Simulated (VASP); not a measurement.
Computed with PBE GGA, VASP's PBE PAW potentials (set 64) (plane waves; VASP).

The input files of a VASP run:

INCAR:
```
# general
SYSTEM  =  AlMg31O32
PREC    =  Normal
ENCUT   =  400
LREAL   =  Auto   # projection in real space or not
LASPH   =  .TRUE.   # aspherical one-centre terms
ISYM    =  0
NELECT  =  258.0

# electronic loop
EDIFF   =  1E-5
NELM    =  100
NELMIN  =  4
ALGO    =  Fast

# smearing
ISMEAR  =  0   # Gaussian
SIGMA   =  0.05

# functional
GGA     =  PE   # PBE

# ions
IBRION  =  2
NSW     =  60
ISIF    =  2   # forces and stress, cell fixed
EDIFFG  =  -0.03   # ionic stop

# output
LWAVE   =  .TRUE.
LCHARG  =  .FALSE.
```

File KPOINTS:
```
kpoints
0
G
1 1 1
```

POSCAR:
```
AlMg31O32
1
    8.4869590160     0.0000000000     0.0000000000
    0.0000000000     8.4869590160    -0.0000000000
   -0.0000000000    -0.0000000000     8.4869590160
Mg O Al
31 32 1
Direct
  0.5000000000   0.0000000000   0.0000000000
  0.7500000000   0.2500000000   0.0000000000
  0.7500000000   0.0000000000   0.2500000000
  0.0000000000   0.0000000000   0.0000000000
  0.2500000000   0.2500000000   0.0000000000
  0.5000000000   0.5000000000   0.0000000000
  0.7500000000   0.7500000000   0.0000000000
  0.2500000000   0.0000000000   0.2500000000
  0.4971150000   0.2448860000   0.2550740000
  0.7487060000   0.4985600000   0.2518000000
  0.5000000000   0.0000000000   0.5000000000
  0.7532020000   0.2477670000   0.5056790000
  0.7500000000   0.0000000000   0.7500000000
  0.0000000000   0.5000000000   0.0000000000
  0.2500000000   0.7500000000   0.0000000000
  0.0000000000   0.2500000000   0.2500000000
  0.2463090000   0.5026630000   0.2513950000
  0.5010010000   0.7512370000   0.2477060000
  0.0000000000   0.0000000000   0.5000000000
  0.2547160000   0.2490520000   0.5006190000
  0.7445650000   0.7479980000   0.4992230000
  0.2500000000   0.0000000000   0.7500000000
  0.5021870000   0.2450210000   0.7500740000
  0.7463280000   0.5042800000   0.7494440000
  0.0000000000   0.7500000000   0.2500000000
  0.0000000000   0.5000000000   0.5000000000
  0.2521880000   0.7547220000   0.4979510000
  0.0000000000   0.2500000000   0.7500000000
  0.2553360000   0.4962920000   0.7554160000
  0.5042320000   0.7488460000   0.7551470000
  0.0000000000   0.7500000000   0.7500000000
  0.7500000000   0.2500000000   0.2500000000
  0.0000000000   0.5000000000   0.2500000000
  0.0000000000   0.2500000000   0.5000000000
  0.2500000000   0.2500000000   0.2500000000
  0.4986660000   0.4980460000   0.2501570000
  0.7500000000   0.7500000000   0.2500000000
  0.0000000000   0.0000000000   0.2500000000
  0.4949630000   0.2444420000   0.4958720000
  0.7505540000   0.5055500000   0.5047190000
  0.0000000000   0.7500000000   0.5000000000
  0.7500000000   0.2500000000   0.7500000000
  0.0000000000   0.5000000000   0.7500000000
  0.0000000000   0.2500000000   0.0000000000
  0.2500000000   0.7500000000   0.2500000000
  0.5000000000   0.0000000000   0.2500000000
  0.2513970000   0.4972140000   0.5020760000
  0.5012560000   0.7522670000   0.5004790000
  0.7500000000   0.0000000000   0.5000000000
  0.2500000000   0.2500000000   0.7500000000
  0.5014420000   0.5055630000   0.7519670000
  0.7500000000   0.7500000000   0.7500000000
  0.0000000000   0.0000000000   0.7500000000
  0.5000000000   0.2500000000   0.0000000000
  0.7500000000   0.5000000000   0.0000000000
  0.0000000000   0.7500000000   0.0000000000
  0.2500000000   0.0000000000   0.5000000000
  0.2500000000   0.7500000000   0.7500000000
  0.5000000000   0.0000000000   0.7500000000
  0.2500000000   0.5000000000   0.0000000000
  0.5000000000   0.7500000000   0.0000000000
  0.7500000000   0.0000000000   0.0000000000
  0.2500000000   0.0000000000   0.0000000000
  0.4993690000   0.4967270000   0.5045810000
```

POTCAR, in this order: Mg O Al (PBE.64 set). Program: vasp_gam.

Output of the run:

**OSZICAR**
```
...
DAV:   4    -0.423170278201E+03   -0.52928E+01   -0.52826E+01   368   0.176E+01
DAV:   5    -0.423225453632E+03   -0.55175E-01   -0.55155E-01   368   0.181E+00    0.401E+01
RMM:   6    -0.372954056398E+03    0.50271E+02   -0.22698E+02   324   0.311E+01    0.119E+01
RMM:   7    -0.373683248831E+03   -0.72919E+00   -0.14742E+01   324   0.715E+00    0.806E+00
RMM:   8    -0.373406991965E+03    0.27626E+00   -0.14217E+00   324   0.404E+00    0.983E-01
RMM:   9    -0.373416792168E+03   -0.98002E-02   -0.21475E-01   324   0.105E+00    0.512E-01
RMM:  10    -0.373427936701E+03   -0.11145E-01   -0.12619E-01   324   0.759E-01    0.457E-01
RMM:  11    -0.373423563058E+03    0.43736E-02   -0.15561E-02   324   0.309E-01    0.690E-02
RMM:  12    -0.373423834869E+03   -0.27181E-03   -0.43138E-03   325   0.156E-01    0.637E-02
RMM:  13    -0.373423765675E+03    0.69194E-04   -0.26527E-04   324   0.405E-02    0.315E-02
RMM:  14    -0.373423774514E+03   -0.88395E-05   -0.44432E-04   325   0.441E-02    0.236E-02
RMM:  15    -0.373423760393E+03    0.14121E-04   -0.86888E-05   300   0.208E-02    0.171E-03
RMM:  16    -0.373423761590E+03   -0.11963E-05   -0.96780E-06   195   0.741E-03
   1 F= -.37342376E+03 E0= -.37342376E+03  d E =-.373424E+03
       N       E                     dE             d eps       ncg     rms          rms(c)
DAV:   1    -0.373718329125E+03   -0.29457E+00   -0.10772E+02   336   0.279E+01    0.166E+00
RMM:   2    -0.373952237694E+03   -0.23391E+00   -0.27147E+00   324   0.381E+00    0.655E-01
RMM:   3    -0.373951884820E+03    0.35287E-03   -0.15150E-01   325   0.100E+00    0.490E-01
RMM:   4    -0.373945338347E+03    0.65465E-02   -0.35602E-02   325   0.444E-01    0.132E-01
RMM:   5    -0.373945273158E+03    0.65189E-04   -0.32596E-03   326   0.141E-01    0.781E-02
RMM:   6    -0.373945317855E+03   -0.44697E-04   -0.12652E-03   324   0.763E-02    0.425E-02
RMM:   7    -0.373945311048E+03    0.68071E-05   -0.22347E-04   313   0.342E-02    0.228E-02
RMM:   8    -0.373945319555E+03   -0.85072E-05   -0.57259E-05   264   0.171E-02
   2 F= -.37394532E+03 E0= -.37394532E+03  d E =-.521558E+00
       N       E                     dE             d eps       ncg     rms          rms(c)
DAV:   1    -0.373959992041E+03   -0.14681E-01   -0.44259E+01   360   0.178E+01    0.104E+00
RMM:   2    -0.374052743040E+03   -0.92751E-01   -0.11304E+00   324   0.256E+00    0.454E-01
RMM:   3    -0.374050350439E+03    0.23926E-02   -0.63182E-02   325   0.680E-01    0.327E-01
RMM:   4    -0.374046963891E+03    0.33865E-02   -0.18835E-02   325   0.315E-01    0.747E-02
RMM:   5    -0.374046971351E+03   -0.74603E-05   -0.18101E-03   326   0.103E-01    0.411E-02
RMM:   6    -0.374046996950E+03   -0.25599E-04   -0.40335E-04   314   0.421E-02    0.262E-02
RMM:   7    -0.374047005344E+03   -0.83934E-05   -0.10427E-04   303   0.223E-02    0.951E-03
RMM:   8    -0.374047006934E+03   -0.15904E-05   -0.31251E-05   226   0.105E-02
   3 F= -.37404701E+03 E0= -.37404701E+03  d E =-.623245E+00
       N       E                     dE             d eps       ncg     rms          rms(c)
DAV:   1    -0.374048752524E+03   -0.17472E-02   -0.79399E+01   356   0.244E+01    0.138E+00
RMM:   2    -0.374206847029E+03   -0.15809E+00   -0.18775E+00   324   0.317E+00    0.587E-01
RMM:   3    -0.374204152503E+03    0.26945E-02   -0.10970E-01   325   0.873E-01    0.420E-01
RMM:   4    -0.374199135271E+03    0.50172E-02   -0.30956E-02   325   0.408E-01    0.103E-01
RMM:   5    -0.374199172961E+03   -0.37691E-04   -0.25381E-03   328   0.125E-01    0.690E-02
RMM:   6    -0.374199219380E+03   -0.46419E-04   -0.10391E-03   324   0.681E-02    0.435E-02
RMM:   7    -0.374199207633E+03    0.11748E-04   -0.21463E-04   312   0.324E-02    0.295E-02
RMM:   8    -0.374199225153E+03   -0.17520E-04   -0.93554E-05   299   0.218E-02    0.237E-02
RMM:   9    -0.374199215770E+03    0.93834E-05   -0.10441E-04   305   0.215E-02    0.120E-02
RMM:  10    -0.374199214374E+03    0.13957E-05   -0.69158E-06   191   0.597E-03
   4 F= -.37419921E+03 E0= -.37419921E+03  d E =-.152207E+00
       N       E                     dE             d eps       ncg     rms          rms(c)
DAV:   1    -0.374197971035E+03    0.12447E-02   -0.31140E+00   368   0.477E+00    0.276E-01
RMM:   2    -0.374204150972E+03   -0.61799E-02   -0.74188E-02   324   0.617E-01    0.120E-01
RMM:   3    -0.374203992928E+03    0.15804E-03   -0.45064E-03   325   0.170E-01    0.824E-02
RMM:   4    -0.374203786204E+03    0.20672E-03   -0.12451E-03   325   0.783E-02    0.187E-02
RMM:   5    -0.374203793094E+03   -0.68897E-05   -0.13661E-04   304   0.268E-02    0.111E-02
RMM:   6    -0.374203795455E+03   -0.23608E-05   -0.24822E-05   218   0.101E-02
   5 F= -.37420380E+03 E0= -.37420380E+03  d E =-.156789E+00
       N       E                     dE             d eps       ncg     rms          rms(c)
DAV:   1    -0.374228299811E+03   -0.24507E-01   -0.49774E+00   352   0.645E+00    0.376E-01
RMM:   2    -0.374237798101E+03   -0.94983E-02   -0.13232E-01   324   0.962E-01    0.210E-01
RMM:   3    -0.374237023946E+03    0.77416E-03   -0.74610E-03   325   0.238E-01    0.153E-01
RMM:   4    -0.374236217905E+03    0.80604E-03   -0.52469E-03   325   0.163E-01    0.550E-02
RMM:   5    -0.374236135478E+03    0.82427E-04   -0.49153E-04   324   0.485E-02    0.178E-02
RMM:   6    -0.374236142905E+03   -0.74275E-05   -0.16044E-04   293   0.224E-02    0.141E-02
RMM:   7    -0.374236145581E+03   -0.26764E-05   -0.59830E-05   298   0.172E-02
   6 F= -.37423615E+03 E0= -.37423615E+03  d E =-.323501E-01
       N       E                     dE             d eps       ncg     rms          rms(c)
DAV:   1    -0.374236327155E+03   -0.18425E-03   -0.50567E-02   392   0.652E-01    0.412E-02
RMM:   2    -0.374236432390E+03   -0.10523E-03   -0.15161E-03   324   0.102E-01    0.234E-02
RMM:   3    -0.374236424110E+03    0.82804E-05   -0.86763E-05   312   0.252E-02    0.172E-02
RMM:   4    -0.374236415320E+03    0.87899E-05   -0.67065E-05   294   0.186E-02
   7 F= -.37423642E+03 E0= -.37423642E+03  d E =-.326199E-01
       N       E                     dE             d eps       ncg     rms          rms(c)
DAV:   1    -0.374238222471E+03   -0.17984E-02   -0.13997E+00   376   0.339E+00    0.172E-01
RMM:   2    -0.374240593103E+03   -0.23706E-02   -0.28502E-02   324   0.454E-01    0.741E-02
RMM:   3    -0.374240464071E+03    0.12903E-03   -0.14730E-03   325   0.113E-01    0.511E-02
RMM:   4    -0.374240354664E+03    0.10941E-03   -0.57455E-04   325   0.552E-02    0.121E-02
RMM:   5    -0.374240355748E+03   -0.10840E-05   -0.40214E-05   256   0.166E-02
   8 F= -.37424036E+03 E0= -.37424036E+03  d E =-.394043E-02
       N       E                     dE             d eps       ncg     rms          rms(c)
DAV:   1    -0.374240209440E+03    0.14522E-03   -0.38789E-01   392   0.179E+00    0.895E-02
RMM:   2    -0.374240874695E+03   -0.66526E-03   -0.79338E-03   324   0.240E-01    0.396E-02
RMM:   3    -0.374240839358E+03    0.35337E-04   -0.40877E-04   325   0.596E-02    0.275E-02
RMM:   4    -0.374240808818E+03    0.30541E-04   -0.16305E-04   322   0.294E-02    0.664E-03
RMM:   5    -0.374240808991E+03   -0.17382E-06   -0.11897E-05   196   0.891E-03
   9 F= -.37424081E+03 E0= -.37424081E+03  d E =-.439367E-02
       N       E                     dE             d eps       ncg     rms          rms(c)
DAV:   1    -0.374241037406E+03   -0.22859E-03   -0.32501E-01   376   0.163E+00    0.831E-02
RMM:   2    -0.374241607224E+03   -0.56982E-03   -0.67804E-03   324   0.218E-01    0.374E-02
RMM:   3    -0.374241581696E+03    0.25529E-04   -0.35414E-04   325   0.544E-02    0.264E-02
RMM:   4    -0.374241554702E+03    0.26994E-04   -0.14202E-04   317   0.279E-02    0.722E-03
RMM:   5    -0.374241554382E+03    0.31989E-06   -0.99300E-06   195   0.814E-03
  10 F= -.37424155E+03 E0= -.37424155E+03  d E =-.745390E-03
```

### OUTCAR
```
------------------------ aborting loop because EDIFF is reached ----------------------------------------
  FORCE on cell =-STRESS in cart. coord.  units (eV):
  Direction    XX          YY          ZZ          XY          YZ          ZX
  --------------------------------------------------------------------------------------
  Total        4.5711504      4.5468424      4.5775456     -0.0042109     -0.0037574     -0.0036955
  in kB       11.9806334     11.9169240     11.9973947     -0.0110364     -0.0098478     -0.0096857
  external PRESSURE =      11.9649841 kB  Pullay stress =       0.0000000 kB
  volume of cell :      611.30
      direct lattice vectors                 reciprocal lattice vectors
     8.486959016  0.000000000  0.000000000     0.117827834  0.000000000  0.000000000
     0.000000000  8.486959016  0.000000000     0.000000000  0.117827834  0.000000000
     0.000000000  0.000000000  8.486959016     0.000000000  0.000000000  0.117827834
 POSITION                                       TOTAL-FORCE (eV/Angst)
 -----------------------------------------------------------------------------------
      4.24414      8.48576      0.00341        -0.002522     -0.000370     -0.002503
      6.36881      2.11829      0.00450        -0.002326     -0.001279     -0.002124
      6.36847      8.48613      2.12124         0.000508     -0.002870      0.008135
      0.00018      8.48677      0.00216         0.001698     -0.004012      0.005320
      2.11876      2.11765      0.00411         0.003653     -0.002280      0.001193
      4.24392      4.24144      0.00635         0.000781      0.003169     -0.004945
      6.36868      6.36719      0.00404         0.001049     -0.001679      0.003608
      2.11753      8.48538      2.12096         0.004591     -0.002543      0.005736
      4.24241      2.11196      2.12075         0.006281      0.014475     -0.007547
      6.37151      4.24174      2.12085        -0.002870      0.002847     -0.005648
      4.24401      8.48490      4.24627         0.002112      0.001173      0.006053
      6.37255      2.11357      4.24854        -0.008365      0.006204     -0.004794
      6.37028      8.48592      6.37123        -0.009034      0.000418      0.001471
      0.00020      4.24308      0.00373        -0.000552     -0.000827     -0.001430
      2.11873      6.36692      0.00342         0.003870      0.000390      0.006394
      8.48633      2.11836      2.12246         0.005307     -0.004287      0.004182
      2.11421      4.24137      2.12012         0.013568      0.003931     -0.000913
      4.24324      6.37047      2.11875         0.000582     -0.005152      0.005519
      0.00054      8.48610      4.24550        -0.001076      0.001705      0.004098
      2.11674      2.11299      4.24784        -0.006382      0.006436     -0.000876
      6.37193      6.37044      4.24722        -0.001560      0.004025     -0.000939
      2.11963      8.48571      6.37132         0.003076      0.000391      0.003228
      4.24489      2.11262      6.37663        -0.002313      0.009149     -0.008649
      6.37195      4.24379      6.37621         0.000414     -0.011107     -0.001164
      8.48658      6.36684      2.12188         0.002349      0.000458      0.002055
      0.00164      4.24286      4.24840        -0.002496     -0.002431     -0.006703
      2.11591      6.37129      4.24688         0.007404     -0.009821      0.002519
      0.00142      2.11899      6.37163        -0.004054     -0.004065      0.001404
      2.11762      4.24212      6.37719        -0.004510      0.002350     -0.012890
      4.24529      6.37017      6.37656        -0.006808      0.004487     -0.010356
      0.00175      6.36783      6.37117        -0.003742     -0.004440      0.004716
      6.36132      2.12454      2.12994         0.000743     -0.001456     -0.001085
      8.48689      4.24260      2.14559        -0.000737     -0.001803     -0.010842
      0.00025      2.14081      4.24719         0.004768     -0.010607      0.000600
      2.12483      2.12347      2.12953         0.002244      0.004756     -0.000959
      4.24294      4.24106      2.25328         0.003772      0.004550     -0.009466
      6.36114      6.36034      2.12918         0.003727     -0.001772      0.001833
      8.48658      8.48616      2.12940         0.001992     -0.000712      0.009991
      4.24310      2.24375      4.24789         0.009908      0.010046      0.003325
      6.23708      4.24288      4.24907         0.017618     -0.007391     -0.009359
      0.00088      6.34483      4.24629        -0.002289      0.008235      0.006127
      6.36279      2.12458      6.36534        -0.002031      0.002280      0.002663
      0.00123      4.24335      6.34983        -0.001228     -0.002140      0.007372
      0.00038      2.12739      0.00367        -0.000459     -0.000771      0.001092
      2.12512      6.35976      2.12841         0.001867      0.001032      0.006213
      4.24300      8.48515      2.14367         0.004820      0.002040     -0.005477
      2.24981      4.24138      4.24861        -0.011577      0.008134     -0.002003
      4.24418      6.23962      4.24736        -0.004783     -0.005707      0.001840
      6.34703      8.48618      4.24625         0.006238     -0.004292      0.003317
      2.12655      2.12406      6.36558        -0.001429      0.001393      0.000082
      4.24479      4.24249      6.24406        -0.005578     -0.004836      0.000454
      6.36272      6.36060      6.36519         0.000306      0.001876      0.000175
      0.00135      8.48661      6.36209        -0.001842     -0.003650     -0.000020
      4.24380      2.13931      0.00419         0.000851     -0.005331      0.003113
      6.34621      4.24271      0.00497         0.008303     -0.002422     -0.004212
      0.00007      6.35896      0.00337         0.002678     -0.005463     -0.000351
      2.14127      8.48536      4.24586        -0.009206      0.001779      0.006779
      2.12698      6.36090      6.36535        -0.004421     -0.004484     -0.001919
      4.24512      8.48583      6.34970        -0.005298     -0.003797      0.006938
      2.14160      4.24213      0.00465        -0.009415     -0.000185     -0.002191
      4.24397      6.34433      0.00416         0.000398      0.009932     -0.001008
      6.36078      8.48602      0.00312        -0.007292      0.001127      0.002976
      2.12708      8.48580      0.00321         0.006549      0.000343      0.000341
      4.24415      4.24152      4.24904        -0.007832      0.004851     -0.010492
 -----------------------------------------------------------------------------------
    total drift:                               -0.003423     -0.009674      0.009795
  FREE ENERGIE OF THE ION-ELECTRON SYSTEM (eV)
  ---------------------------------------------------
  free  energy   TOTEN  =      -374.2415543817 eV

  energy  without entropy=     -374.2415543817  energy(sigma->0) =     -374.24155438

 reached required accuracy - stopping structural energy minimisation
```
(Selected blocks of OUTCAR.)

### CONTCAR
```
AlMg31O32
   1.00000000000000
     8.4869590160000001    0.0000000000000000    0.0000000000000000
     0.0000000000000000    8.4869590160000001    0.0000000000000000
     0.0000000000000000    0.0000000000000000    8.4869590160000001
  Mg              O               Al
    31    32     1
Direct
     0.5000777267083515    0.9998590219543946    0.0004022661492798
     0.7504230807013456    0.2495934561640905    0.0005302282666895
     0.7503827894379456    0.9999028829085201    0.2499406095873407
     0.0000211664248572    0.9999777187130138    0.0002547377769269
     0.2496485085387153    0.2495176249125748    0.0004841403520694
     0.5000522595862916    0.4997601814493010    0.0007487344395515
     0.7504072931070053    0.7502322480639155    0.0004766039529546
     0.2495037704657729    0.9998134581589601    0.2499079605624198
     0.4998734871819477    0.2488475996796271    0.2498834646147831
     0.7507412145628385    0.4997946659790938    0.2498949290448349
     0.5000621109540850    0.9997577004099854    0.5003284775178912
     0.7508643490538436    0.2490368555307327    0.5005966341837729
     0.7505962797240392    0.9998776985107535    0.7507086405120826
     0.0000235824271502    0.4999525059612261    0.0004393125522497
     0.2496448888782239    0.7502005630793614    0.0004035061657731
     0.9999261222349800    0.2496015696361836    0.2500853447862070
     0.2491128268822802    0.4997517932998883    0.2498094069762369
     0.4999712835006660    0.7506188087413885    0.2496473985908187
     0.0000635237097817    0.9998992693280573    0.5002386292773882
     0.2494103735729747    0.2489691087193386    0.5005139393134338
     0.7507902729206740    0.7506153564769107    0.5004401784809969
     0.2497509522065045    0.9998525596795435    0.7507191017512163
     0.5001667069815952    0.2489253030112978    0.7513444661164430
     0.7507935292062345    0.5000366594966006    0.7512945872418564
     0.9999555398869686    0.7501906373947916    0.2500161859624448
     0.0001928430925204    0.4999266816760297    0.5005795960131550
     0.2493130147556365    0.7507153513005763    0.5004001536778564
     0.0001669203913317    0.2496762433591744    0.7507554528049736
     0.2495146681152366    0.4998396515195160    0.7514106197458301
     0.5002134390130948    0.7505829671474338    0.7513360187491060
     0.0002061699014568    0.7503070528757774    0.7507011020919129
     0.7495401481215365    0.2503298062531966    0.2509666789441896
     0.9999920218724865    0.4998964283122482    0.2528097041417314
     0.0000298963690136    0.2522469245567028    0.5004367004118561
     0.2503646508663869    0.2502040944942388    0.2509181863219165
     0.4999369638364639    0.4997148456342643    0.2654994158156566
     0.7495193818559575    0.7494245945179019    0.2508761235639301
     0.9999557749188984    0.9999053556960625    0.2509025095358920
     0.4999550472773222    0.2643767242590889    0.5005197674869443
     0.7349018030578190    0.4999289069138051    0.5006591932036580
     0.0001033049670991    0.7475975879498346    0.5003310712629425
     0.7497138475786170    0.2503342417560735    0.7500138482385434
     0.0001450096634693    0.4999852627440106    0.7481862450372954
     0.0000450391339228    0.2506654581349096    0.0004324281560190
     0.2503985118031967    0.7493568186535967    0.2507854270216802
     0.4999431685834477    0.9997864983745899    0.2525845071683040
     0.2650897262449812    0.4997530993034799    0.5006047342960593
     0.5000822283697082    0.7352014165037732    0.5004569487017061
     0.7478568434015003    0.9999077225538584    0.5003269228352782
     0.2505672768884845    0.2502739445871382    0.7500422394579598
     0.5001540698807609    0.4998833395871171    0.7357242417118736
     0.7497058285193490    0.7494557248852439    0.7499963674252484
     0.0001594899087999    0.9999587145240205    0.7496311260039629
     0.5000381727793221    0.2520703888009548    0.0004933437662317
     0.7477600186647447    0.4999096671154795    0.0005858565371198
     0.0000085271863769    0.7492628877281007    0.0003967524408764
     0.2523013688666437    0.9998114512335877    0.5002809714196079
     0.2506178853865415    0.7494909400558426    0.7500148834812695
     0.5001930145936235    0.9998666626051101    0.7481711530314533
     0.2523396033621742    0.4998404784583624    0.0005474593085546
     0.5000579399167311    0.7475382025136057    0.0004896703981057
     0.7494771713886783    0.9998894449248925    0.0003680280113764
     0.2506290505832259    0.9998629772725870    0.0003785691311097
     0.5000785200283603    0.4997691939582756    0.5006554984731572
```

At this cut-off the stress carries a Pulay error, which pulls relaxed volumes low. The cell is charged, with a uniform compensating background. The supercell is sampled at Γ alone, which is coarse: total energies, pressure and levels can be off, energies of defects by several tenths of an eV.

The cell is a supercell with a defect, built from MgO (rock salt): Al_Mg, charge -1. The run is not spin-polarised, so no state with unpaired spins was tried.
